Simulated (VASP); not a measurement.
# CdCo3Pb2SeBr2F2 (an interface model) in VASP: single point with PBE

Aim: the single point of CdCo3Pb2SeBr2F2 (an interface model) with PBE.

All numbers are computed with VASP 6.6.1; they aren't measurements. Logs are shortened: lines on timing, memory, paths and dates and some standing lists are left out, and cuts for length are marked.

## (1) The crystal as given

The cell holds a interface, 11 atoms: a = 4.109 Å, b = 4.128 Å, c = 11.989 Å, α = 90.19°, β = 90.22°, γ = 89.65°.

The cell was built by a generator and needn't be a form met in nature.

## (2) Single point, PBE

The input, INCAR:

```
SYSTEM = CdCo3Pb2SeBr2F2
PREC = Accurate
ENCUT = 520
EDIFF = 1E-6
ISMEAR = -1
SIGMA = 0.1
LREAL = .False.
LASPH = .True.
NELM = 100
ALGO = Fast
ISIF = 2
LWAVE = .False.
LCHARG = .False.
GGA = PE
NBANDS = 62
```

The input, KPOINTS:

```
Automatic mesh
0
Gamma
  5 4 2
  0 0.5 0.5
```

The input, POSCAR:

```
CdCo3Pb2SeBr2F2
1.0
   -4.1085810000      0.0126940000      0.0080240000
   -0.0126940000      4.1284370000      0.0067800000
    0.0232150000     -0.0196160000    -11.9887700000
Cd Co Se Pb Br F
1 3 1 2 2 2
Direct
    0.3590230000      0.9242920000      0.7432990000
    0.8392080000      0.4517630000      0.7435470000
    0.8590800000      0.9373890000      0.9192620000
    0.3782870000      0.4326090000      0.9172450000
    0.8679440000      0.4364220000      0.9094200000
    0.2748640000      0.4908870000      0.2117640000
    0.7726610000      0.9970910000      0.4653470000
    0.2769250000      0.4966390000      0.5605690000
    0.7764800000      0.0069150000      0.1158700000
    0.2693540000      0.0006680000      0.3359750000
    0.7619510000      0.4980030000      0.3396940000
```

Potentials or basis: VASP PAW PBE potentials, release 64 (Cd, Co, Se, Pb_d, Br, F).

Started as:

```
cat potpaw_PBE.64/Cd/POTCAR potpaw_PBE.64/Co/POTCAR potpaw_PBE.64/Se/POTCAR potpaw_PBE.64/Pb_d/POTCAR potpaw_PBE.64/Br/POTCAR potpaw_PBE.64/F/POTCAR > POTCAR
mpirun -np 1 vasp_std > vasp.out
```

OUTCAR:

```text
SYSTEM = CdCo3Pb2SeBr2F2
   PREC = Accurate
   ENCUT = 520
   EDIFF = 1E-6
   ISMEAR = -1
   LREAL = .False.
   LASPH = .True.
   NELM = 100
   ISIF = 2
   GGA = PE

 ion  position               nearest neighbor table
   1  0.359  0.924  0.743-   2 2.77   8 2.83   2 2.90   4 2.92   3 2.94   2 2.95   3 2.95   4 2.95
                             2 3.04   8 3.24   7 3.76
   2  0.839  0.452  0.744-   5 1.99   1 2.77   4 2.82   8 2.85   1 2.90   3 2.90   1 2.95   3 3.00
                             4 3.04   1 3.04
   3  0.859  0.937  0.919-   5 2.06   5 2.07   9 2.40   4 2.83   4 2.88   2 2.90   1 2.94   1 2.95
                             4 2.96   4 2.97   2 3.00
   4  0.378  0.433  0.917-   5 2.01   5 2.10   2 2.82   3 2.83   3 2.88   1 2.92   1 2.95   3 2.96
                             3 2.97   2 3.04   6 3.57
   5  0.868  0.436  0.909-   2 1.99   4 2.01   3 2.06   3 2.07   4 2.10
   6  0.275  0.491  0.212-  10 2.52  11 2.52  10 2.57  11 2.61   9 3.08   9 3.09   9 3.16   9 3.19
                             4 3.57
   7  0.773  0.997  0.465-  11 2.55  11 2.56  10 2.57  10 2.58   8 3.11   8 3.13   8 3.13   8 3.14
                             1 3.76
   8  0.277  0.497  0.561-   1 2.83   2 2.85   7 3.11   7 3.13   7 3.13   7 3.14   1 3.24
   9  0.776  0.007  0.116-   3 2.40   6 3.08   6 3.09   6 3.16   6 3.19
  10  0.269  0.001  0.336-   6 2.52   7 2.57   6 2.57   7 2.58
  11  0.762  0.498  0.340-   6 2.52   7 2.55   7 2.56   6 2.61

  LATTYP: Found a triclinic cell.
 ALAT       =     4.1284620828
 B/A-ratio  =     3.5206136021
 C/A-ratio  =     0.9951910331
 COS(alpha) =     0.0002914158
 COS(beta)  =     0.0061675312
 COS(gamma) =     0.5653736972

  Lattice vectors:

 A1 = (  -0.0126940000,   4.1284370000,   0.0067800000)
 A2 = (  -0.0021730000,   8.2372580000, -11.9752100000)
 A3 = (  -4.1085810000,   0.0126940000,   0.0080240000)

Analysis of symmetry for initial positions (statically):
=====================================================================
 Subroutine PRICEL returns:
 Original cell was already a primitive cell.

 Routine SETGRP: Setting up the symmetry group for a
 triclinic supercell.

 Subroutine GETGRP returns: Found  1 space group operations
 (whereof  1 operations were pure point group operations)
 out of a pool of  2 trial point group operations.

The static configuration has the point symmetry C_1 .

Analysis of symmetry for dynamics (positions and initial velocities):
=====================================================================
 Subroutine PRICEL returns:
 Original cell was already a primitive cell.

 Routine SETGRP: Setting up the symmetry group for a
 triclinic supercell.

 Subroutine GETGRP returns: Found  1 space group operations
 (whereof  1 operations were pure point group operations)
 out of a pool of  2 trial point group operations.

The dynamic configuration has the point symmetry C_1 .

 Subroutine INISYM returns: Found  1 space group operations
 (whereof  1 operations are pure point group operations),
 and found     1 'primitive' translations

----------------------------------------------------------------------------------------

                                     Primitive cell

  volume of cell :     203.3505

  direct lattice vectors                    reciprocal lattice vectors
    -4.108581000  0.012694000  0.008024000    -0.243396263 -0.000747616 -0.000470088
    -0.012694000  4.128437000  0.006780000     0.000747616  0.242225367 -0.000394881
     0.023215000 -0.019616000-11.988770000    -0.000162481  0.000136485 -0.083411930

  length of vectors
     4.108608445  4.128462083 11.988808524     0.243397865  0.242226843  0.083412200

  position of ions in fractional coordinates (direct lattice)
     0.359023000  0.924292000  0.743299000
     0.839208000  0.451763000  0.743547000
     0.859080000  0.937389000  0.919262000
     0.378287000  0.432609000  0.917245000
     0.867944000  0.436422000  0.909420000
     0.274864000  0.490887000  0.211764000
     0.772661000  0.997091000  0.465347000
     0.276925000  0.496639000  0.560569000
     0.776480000  0.006915000  0.115870000
     0.269354000  0.000668000  0.335975000
     0.761951000  0.498003000  0.339694000

  ion indices of the primitive-cell ions
   primitive index   ion index
                 1           1
                 2           2
                 3           3
                 4           4
                 5           5
                 6           6
                 7           7
                 8           8
                 9           9
                10          10
                11          11

----------------------------------------------------------------------------------------

 KPOINTS: Automatic mesh

Automatic generation of k-mesh.
 Grid dimensions read from file:
 generate k-points for:    5    4    2

 Generating k-lattice:

  Cartesian coordinates                     Fractional coordinates (reciprocal lattice)
    -0.048679253 -0.000149523 -0.000094018     0.200000000  0.000000000  0.000000000
     0.000186904  0.060556342 -0.000098720     0.000000000  0.250000000  0.000000000
    -0.000081240  0.000068243 -0.041705965     0.000000000  0.000000000  0.500000000

  Length of vectors
     0.048679573  0.060556711  0.041706100

  Shift w.r.t. Gamma in fractional coordinates (k-lattice)
     0.000000000  0.500000000  0.500000000

 Subroutine IBZKPT returns following result:
 ===========================================

 Found     20 irreducible k-points:

 Following reciprocal coordinates:
            Coordinates               Weight
  0.000000  0.125000  0.250000      2.000000
  0.200000  0.125000  0.250000      2.000000
  0.400000  0.125000  0.250000      2.000000
 -0.400000  0.125000  0.250000      2.000000
 -0.200000  0.125000  0.250000      2.000000
 -0.000000  0.375000  0.250000      2.000000
[... 12 lines left out ...]
 -0.400000 -0.125000  0.250000      2.000000
 -0.200000 -0.125000  0.250000      2.000000
   k-points           NKPTS =     20   k-points in BZ     NKDIM =     20   number of bands    NBANDS=     62
   number of dos      NEDOS =    301   number of ions     NIONS =     11
   total plane-waves  NPLWV =  92160
   dimension x,y,z NGX =    32 NGY =   32 NGZ =   90
   dimension x,y,z NGXF=    64 NGYF=   64 NGZF=  180
   ions per type =               1   3   1   2   2   2
   NGX,Y,Z   is equivalent  to a cutoff of  12.95, 12.89, 12.48 a.u.
   NGXF,Y,Z  is equivalent  to a cutoff of  25.90, 25.77, 24.96 a.u.
 SYSTEM =  CdCo3Pb2SeBr2F2
   PREC   = accura    normal or accurate (medium, high low for compatibility)
   ISTART =      0    job   : 0-new  1-cont  2-samecut
   ICHARG =      2    charge: 1-file 2-atom 10-const
   ISPIN  =      1    spin polarized calculation?
   LNONCOLLINEAR =      F non collinear calculations
   LSORBIT =      F    spin-orbit coupling
   LASPH  =      T    aspherical Exc in radial PAW
   ENCUT  =  520.0 eV  38.22 Ry    6.18 a.u.   7.64  7.68 22.29*2*pi/ulx,y,z
   NELM   =    100;   NELMIN=  2; NELMDL= -5     # of ELM steps
   EDIFF  = 0.1E-05   stopping-criterion for ELM
   LREAL  =      F    real-space projection
   EDIFFG = 0.1E-04   stopping-criterion for IOM
   NSW    =      0    number of steps for IOM
   IBRION =     -1    ionic relax: 0-MD 1-quasi-New 2-CG
   NFREE  =      0    steps in history (QN), initial steepest desc. (CG)
   ISIF   =      2    stress and relaxation
   ISYM   =      2    0-nonsym 1-usesym 2-fastsym
   POTIM  = 0.5000    time-step for ionic-motion
   TEBEG  =    0.0;   TEEND  =   0.0 temperature during run
   PSTRESS=    0.0 pullay stress
   NELECT =     101.0000    total number of electrons
   NUPDOWN=      -1.0000    fix difference up-down
   EMIN   =  10.00;   EMAX   =-10.00  energy-range for DOS
   EFERMI =   0.00;   METHOD = LEGACY
   ISMEAR =    -1;   SIGMA  =   0.10  broadening in eV -4-tet -1-fermi 0-gaus
   EFERMI_NEDOS =   21; number of points for ismear=-14 and -15
   IALGO  =     68    algorithm
   IMIX   =      4    mixing-type and parameters
     AMIX     =   0.40;   BMIX     =  1.00
     AMIX_MAG =   1.60;   BMIX_MAG =  1.00
  volume/ion in A,a.u.               =      18.49       124.75
  Fermi-wavevector in a.u.,A,eV,Ry     =   1.296483  2.449998 22.869606  1.680869
  Thomas-Fermi vector in A             =   2.427937
   LORBIT       =      0    0 simple, 1 ext, 2 COOP (PROOUT), +10 PAW based schemes
   GGA     = PE    functional components
   LHFCALC =     F    Hartree Fock is set to
   AEXX    =    0.0000 exact exchange contribution
   IVDW    =     0    specifies the selected vdW correction
   LEPSILON=     F    determine dielectric tensor
   LRPA    =     F    only Hartree local field effects (RPA)
 non-spin polarized calculation
 RMM-DIIS sequential band-by-band and
  energy-cutoff  :      520.00
  volume of cell :      203.35
 maximum number of plane-waves:      5493
   NGX = 15   NGY = 15   NGZ = 45

 number of electron     101.0000017 magnetization

 Free energy of the ion-electron system (eV)
  ---------------------------------------------------
  ext. energy  EPLUGINS =         0.00000000
  ---------------------------------------------------
  free energy    TOTEN  =       -43.01080246 eV

  energy without entropy =      -42.73797601  energy(sigma->0) =      -42.87438924

 E-fermi :   6.3428     XC(G=0): -10.5259

 val. band max:        6.3322397843   @ k =  -0.4000  -0.1250   0.2500
 cond. band min:       6.3770027210   @ k =   0.2000  -0.3750   0.2500
 fundamental gap:      0.0447629367
 Fermi energy:         6.3427812652

 k-point     1 :       0.0000    0.1250    0.2500
  band No.  band energies     occupation
      1     -18.1860      2.00000
      2     -17.7989      2.00000
      3     -11.8322      2.00000
      4     -11.8218      2.00000
      5     -11.8004      2.00000
      6     -11.7921      2.00000
[... 1289 lines left out ...]
     61       9.8738      0.00000
     62      10.3417      0.00000

------------------------ aborting loop because EDIFF is reached ----------------------------------------

  FORCE on cell =-STRESS in cart. coord.  units (eV):
  Direction    XX          YY          ZZ          XY          YZ          ZX
  --------------------------------------------------------------------------------------
  -------------------------------------------------------------------------------------
  Total       13.1462898     15.4644740     11.1736073      0.0988827      0.6737537      1.2523151
  in kB      103.5782498    121.8429820     88.0356897      0.7790862      5.3084351      9.8668600
  external PRESSURE =     104.4856405 kB  Pullay stress =       0.0000000 kB

 VOLUME and BASIS-vectors are now :
 -----------------------------------------------------------------------------
  energy-cutoff  :      520.00
  volume of cell :      203.35
      direct lattice vectors                 reciprocal lattice vectors
    -4.108581000  0.012694000  0.008024000    -0.243396263 -0.000747616 -0.000470088
    -0.012694000  4.128437000  0.006780000     0.000747616  0.242225367 -0.000394881
     0.023215000 -0.019616000-11.988770000    -0.000162481  0.000136485 -0.083411930

 POSITION                                       TOTAL-FORCE (eV/Angst)
 -----------------------------------------------------------------------------------
     -1.46955      3.80586     -8.90209        -0.086638      0.512819     -1.274340
     -3.43643      1.86114     -8.90442        -0.106925     -0.059657      3.529035
     -3.52016      3.86282    -11.00757         0.247907     -0.100569      0.129744
     -1.53842      1.77281    -10.99067         1.735631     -0.008502      0.729996
     -3.55045      1.79492    -10.89290        -2.132331      0.300429     -2.924317
     -1.13062      2.02593     -2.53326         0.039575      0.158430      0.110106
     -3.17639      4.11711     -5.56598        -0.081567     -0.001428      0.461688
     -1.13106      2.04286     -6.71494         0.495843     -0.222331      0.087161
     -3.18763      0.03613     -1.38286         0.004220     -0.532074     -0.601044
     -1.09887     -0.00041     -4.02576        -0.020240     -0.019071     -0.162584
     -3.12897      2.05898     -4.06302        -0.095475     -0.028046     -0.085445
 -----------------------------------------------------------------------------------
    total drift:                                0.000760     -0.000456      0.001617

  FREE ENERGIE OF THE ION-ELECTRON SYSTEM (eV)
  ---------------------------------------------------
  free  energy   TOTEN  =       -43.0108024594 eV

  energy  without entropy=      -42.7379760144  energy(sigma->0) =      -42.87438924
```

Wall time 3.6 min (1 thread of Intel Xeon Platinum 8559C (Emerald Rapids), shared host); peak memory 0.46 GiB.

Results:

| Item | Value |
| --- | --- |
| Free energy | -43.0108 eV |
| Pressure | 10.4 GPa |
| Largest force | 3.632 eV/Å |
| Band gap on the k mesh | none (metal or under the smearing width) |

Forces in eV/Å, atoms in the order of the input:
```
Cd  -0.087  0.513 -1.274
Co  -0.107 -0.060  3.529
Co   0.248 -0.101  0.130
Co   1.736 -0.009  0.730
Se  -2.132  0.300 -2.924
Pb   0.040  0.158  0.110
Pb  -0.082 -0.001  0.462
Br   0.496 -0.222  0.087
Br   0.004 -0.532 -0.601
F   -0.020 -0.019 -0.163
F   -0.095 -0.028 -0.085
```

Levels at points of the mesh, in eV from the Fermi level:
```
           k point  band 47  band 48  band 49  band 50  band 51  band 52  band 53  band 54  band 55  band 56
(0.00, 0.12, 0.25)    -0.54    -0.48    -0.43    -0.37    -0.24     0.13     0.28     1.05     2.11     2.80
```

Caveat: the k mesh is coarse (spacing up to 0.38 Å⁻¹), so the values aren't converged; an odd number of electrons without spin polarisation forces a metal; a magnetic or distorted state may lie lower; the run has no spin polarisation; semilocal functionals often make such compounds metallic where correlation or magnetic order opens a gap, which also shifts bond lengths. Spin-orbit coupling is left out, which matters for the levels of Pb.
